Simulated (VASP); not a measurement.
VASP runs on Ge (space group Fd-3m) share one base input (PBE GGA, plane waves, VASP's PBE PAW potentials (set 64)) and change the settings named in each case.

**INCAR**
```
SYSTEM = Ge
PREC = Accurate
ENCUT = 300
EDIFF = 1E-6
NELM = 100
ALGO = Normal
LREAL = .FALSE.
LASPH = .TRUE.
ISMEAR = -1
SIGMA = 0.1
GGA = PE
LMAXMIX = 4
LWAVE = .FALSE.
LCHARG = .FALSE.
ISIF = 2
```

**POSCAR**
```
Ge
1
    0.0000000000     2.8201170000     2.8201170000
    2.8201170000     0.0000000000     2.8201170000
    2.8201170000     2.8201170000     0.0000000000
Ge
2
Direct
  0.5000000000   0.5000000000   0.5000000000
  0.7500000000   0.7500000000   0.7500000000
```

### KPOINTS
```
Automatic mesh
0
Gamma
8 8 8
0 0 0
```

POTCAR, in this order: Ge_d (PBE.64 set). Program: vasp_std.

```csv
change,E(σ→0) (eV/atom),pressure (GPa),−TS (eV)
base run,-4.4917,2.85,-0.0035
GGA = PS,-4.9281,-0.18,-0.0041
"GGA_COMPAT = .FALSE., LNONCOLLINEAR = .TRUE., LSORBIT = .TRUE., MAGMOM = 0.0 0.0 0.0 0.0 0.0 0.0, program vasp_ncl",-4.5007,2.87,-0.0035
KPOINTS 3×3×3 Γ-centred mesh,-4.1103,5.06,-0.0284
```
 Energies of different potentials or functionals have different zeros.  At 300 eV the pressure can carry a Pulay error.

Left out are runs that ran out of time, are held back, or changed the cell or the kind of run, fixed moments of cells without a moment, rows past the twelfth, gaps on odd meshes, pressures of charged cells and columns that move by less than the noise.

The structure comes from a computed database's Ge entry; how it stands against other phases isn't given here. The cell was not relaxed at this level, its lattice was scaled by up to 2.5 %.
